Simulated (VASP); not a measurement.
```xyz
2
Lattice="1.7920 -3.0155 0.0000 1.7920 3.0155 0.0000 0.0000 0.0000 5.7340" Properties=species:S:1:pos:R:3 pbc="T T T"
Ho     1.7920     1.0052     1.4335
Ho     1.8500    -1.0052     4.3005
```

Computed with PBE GGA, VASP's PBE PAW potentials (set 64) (plane waves; VASP 6.6.1). Run with 400 eV cut-off, 11×11×6 Γ-centred mesh, first-order Methfessel-Paxton smearing of 0.10 eV, potentials Ho_3.

The 4f electrons are frozen in the core of the lanthanide potential, so 4f levels, which can set the real gap, and their magnetism are missing.

Question: Predict the energy per atom (σ→0), largest force, band gap (on the k-mesh) with the smallest direct gap where there is one.

Answer: 
- band gap (on the k-mesh) = none (metal, semimetal or under 0.01 eV)
- energy per atom (σ→0) = -4.504 eV/atom
- largest force = 0.075 eV/Å

The absolute energy has meaning only against runs of the same code, potentials and settings.

The compound is Ho in the hcp structure. The cell was not relaxed at this level, atoms are displaced from their ideal sites.
